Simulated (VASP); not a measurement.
All values below come from PBE GGA, VASP's PBE PAW potentials (set 64) (plane waves; VASP).

A VASP calculation is set up with these files.

File KPOINTS:
```
Regular mesh
0
Gamma
 3 3 3
```

**INCAR**
```
SYSTEM = ZnInGaO4
PREC = Accurate
ENCUT = 240
EDIFF = 1E-6
NELM = 100
ALGO = Normal
LREAL = .FALSE.
LASPH = .TRUE.
ISMEAR = 0
SIGMA = 0.1
GGA = PE
LMAXMIX = 4
LWAVE = .FALSE.
LCHARG = .FALSE.
ISIF = 2
```

File POSCAR:
```
ZnInGaO4
1
    1.6824270000     0.9713500000     8.8742280000
   -1.6824270000     0.9713500000     8.8742280000
    0.0000000000    -1.9426990000     8.8742280000
In Ga Zn O
1 1 1 4
Direct
  0.0000000000   0.0000000000   0.0000000000
  0.7829000000   0.7829000000   0.7829000000
  0.2171000000   0.2171000000   0.2171000000
  0.8718000000   0.8718000000   0.8718000000
  0.1282000000   0.1282000000   0.1282000000
  0.7072000000   0.7072000000   0.7072000000
  0.2928000000   0.2928000000   0.2928000000
```

POTCAR, in this order: In_d Ga_d Zn O (PBE.64 set). Program: vasp_std.

The run wrote:

File OUTCAR:
```
 ion  position               nearest neighbor table
   1  0.000  0.000  0.000-   6 2.22   7 2.22   6 2.22   6 2.22   7 2.22   7 2.22
   2  0.783  0.783  0.783-   5 1.97   5 1.97   5 1.97   6 2.02   4 2.37
   3  0.217  0.217  0.217-   4 1.97   4 1.97   4 1.97   7 2.02   5 2.37
   4  0.872  0.872  0.872-   3 1.97   3 1.97   3 1.97   2 2.37
   5  0.128  0.128  0.128-   2 1.97   2 1.97   2 1.97   3 2.37
   6  0.707  0.707  0.707-   2 2.02   1 2.22   1 2.22   1 2.22
   7  0.293  0.293  0.293-   3 2.02   1 2.22   1 2.22   1 2.22
  LATTYP: Found a trigonal (rhomboedric) cell.
 ALAT       =     9.0843824242
 COS(alpha) =     0.9314019717
 Subroutine PRICEL returns:
 Original cell was already a primitive cell.
 Subroutine GETGRP returns: Found  6 space group operations
The static configuration has the point symmetry C_3v.
The dynamic configuration has the point symmetry C_3v.
 Subroutine INISYM returns: Found  6 space group operations
 Subroutine IBZKPT returns following result:
 Found      6 irreducible k-points:

 Following reciprocal coordinates:
            Coordinates               Weight
  0.000000  0.000000  0.000000      1.000000
  0.333333  0.000000 -0.000000      6.000000
  0.333333  0.333333 -0.000000      6.000000
...
```

### OSZICAR
```
       N       E                     dE             d eps       ncg     rms          rms(c)
DAV:   1     0.504573876435E+03    0.50457E+03   -0.19183E+04   452   0.150E+03
DAV:   2     0.226873027727E+02   -0.48189E+03   -0.46019E+03   504   0.413E+02
DAV:   3    -0.393441409938E+02   -0.62031E+02   -0.61063E+02   494   0.154E+02
DAV:   4    -0.420245899454E+02   -0.26804E+01   -0.26662E+01   584   0.336E+01
DAV:   5    -0.421014033283E+02   -0.76813E-01   -0.76763E-01   513   0.507E+00    0.149E+01
DAV:   6    -0.388803456340E+02    0.32211E+01   -0.72557E+00   808   0.446E+01    0.920E+00
DAV:   7    -0.386515427815E+02    0.22880E+00   -0.12849E+00   507   0.685E+00    0.448E+00
DAV:   8    -0.385700181962E+02    0.81525E-01   -0.23875E-01   616   0.417E+00    0.883E-01
DAV:   9    -0.385623625617E+02    0.76556E-02   -0.49380E-02   688   0.414E+00    0.297E-01
DAV:  10    -0.385636026008E+02   -0.12400E-02   -0.95889E-03   531   0.685E-01    0.143E-01
DAV:  11    -0.385637768533E+02   -0.17425E-03   -0.15168E-03   728   0.392E-01    0.513E-02
DAV:  12    -0.385639860040E+02   -0.20915E-03   -0.35761E-04   494   0.146E-01    0.305E-02
DAV:  13    -0.385640137626E+02   -0.27759E-04   -0.72801E-05   560   0.706E-02    0.116E-02
DAV:  14    -0.385640177956E+02   -0.40330E-05   -0.10342E-05   504   0.210E-02    0.358E-03
DAV:  15    -0.385640183070E+02   -0.51140E-06   -0.11138E-06   400   0.817E-03
   1 F= -.38564018E+02 E0= -.38560461E+02  d E =-.711493E-02
```

### OUTCAR
```
------------------------ aborting loop because EDIFF is reached ----------------------------------------
  FORCE on cell =-STRESS in cart. coord.  units (eV):
  Direction    XX          YY          ZZ          XY          YZ          ZX
  --------------------------------------------------------------------------------------
  Total      -49.1073542    -49.1073527    -52.7156157      0.0000000     -0.0000020      0.0000000
  in kB     -904.1978304   -904.1978030   -970.6355823      0.0000000     -0.0000365      0.0000000
  external PRESSURE =    -926.3437386 kB  Pullay stress =       0.0000000 kB
  volume of cell :       87.01
      direct lattice vectors                 reciprocal lattice vectors
     1.682427000  0.971350000  8.874228000     0.297189715  0.171582564  0.037561946
    -1.682427000  0.971350000  8.874228000    -0.297189715  0.171582564  0.037561946
     0.000000000 -1.942699000  8.874228000     0.000000000 -0.343165129  0.037561966
 POSITION                                       TOTAL-FORCE (eV/Angst)
 -----------------------------------------------------------------------------------
      0.00000      0.00000      0.00000         0.000000     -0.000000     -1.320630
      0.00000      0.00000     20.84290         0.000000      0.000000      0.617201
      0.00000      0.00000      5.77978         0.000000      0.000000      0.245802
      0.00000      0.00000     23.20966         0.000000     -0.000000     -1.573635
      0.00000      0.00000      3.41303         0.000000     -0.000000     -1.039457
      0.00000      0.00000     18.82756         0.000000      0.000000      1.670426
      0.00000      0.00000      7.79512         0.000000      0.000000      1.400294
 -----------------------------------------------------------------------------------
    total drift:                               -0.000000      0.000000     -0.001932
  FREE ENERGIE OF THE ION-ELECTRON SYSTEM (eV)
  ---------------------------------------------------
  free  energy   TOTEN  =       -38.5640183070 eV

  energy  without entropy=      -38.5569033809  energy(sigma->0) =      -38.56046084
```
(Selected blocks of OUTCAR.)

### OUTCAR
```
 val. band max:        4.1046608326   @ k =   0.0000   0.0000   0.0000

 cond. band min:       4.7822704860   @ k =   0.3333   0.3333   0.3333


 Fermi energy:         4.1369792478

 k-point     1 :       0.0000    0.0000    0.0000
  band No.  band energies     occupation
      1     -15.9237      2.00000
      2     -14.9762      2.00000
      3     -13.7541      2.00000
      4     -13.3661      2.00000
      5     -10.7587      2.00000
      6     -10.7587      2.00000
      7     -10.4395      2.00000
      8     -10.4395      2.00000
      9     -10.1930      2.00000
     10      -9.1931      2.00000
     11      -9.1931      2.00000
     12      -9.0965      2.00000
     13      -8.8725      2.00000
     14      -8.8725      2.00000
     15      -1.9228      2.00000
     16      -1.3869      2.00000
     17      -1.3869      2.00000
     18      -1.2443      2.00000
     19      -0.2075      2.00000
     20      -0.2075      2.00000
     21       0.1676      2.00000
     22       0.4257      2.00000
     23       0.4257      2.00000
     24       1.0892      2.00000
     25       1.7592      2.00000
     26       1.7592      2.00000
     27       2.8298      2.00000
     28       2.8298      2.00000
     29       2.9615      2.00000
     30       3.8793      1.99973
     31       4.1047      1.35237
     32       4.1047      1.35237
     33       6.8041      0.00000
     34       8.4408      0.00000
     35       9.1577      0.00000
     36      12.8433      0.00000
     37      12.8434      0.00000

 k-point     2 :       0.3333    0.0000   -0.0000
  band No.  band energies     occupation
      1     -15.5709      2.00000
      2     -14.7311      2.00000
      3     -13.6882      2.00000
      4     -13.2652      2.00000
      5     -10.6236      2.00000
      6     -10.5728      2.00000
      7     -10.4915      2.00000
      8     -10.4461      2.00000
      9     -10.1876      2.00000
     10      -9.0932      2.00000
     11      -9.0540      2.00000
...
```

The cut-off of 240 eV is far too low for oxygen, so the energy, forces and bands aren't converged either. The stress carries a large Pulay error, which pulls relaxed volumes low, so the printed pressure isn't physical. The printed band edges don't give a gap: at Γ, 32 bands lie below the Fermi energy, though the electrons fill only 31, so this run is metallic. That needn't hold at a converged cut-off.  Unless said otherwise, spin-orbit coupling is left out, though it shifts the bands of the heavy elements here.

The structure was generated: ZnInGaO4 was put into an ordered model structure, which need not be its known phase. The cell was not relaxed at this level. The k-mesh is coarse (spacing up to 0.72 per Å, 2π included), so the numbers may not be converged in it. The run is one of a series of settings (ENCUT = 240, KPOINTS 3×3×3 Γ-centred mesh against the base run), some of them coarse on purpose.
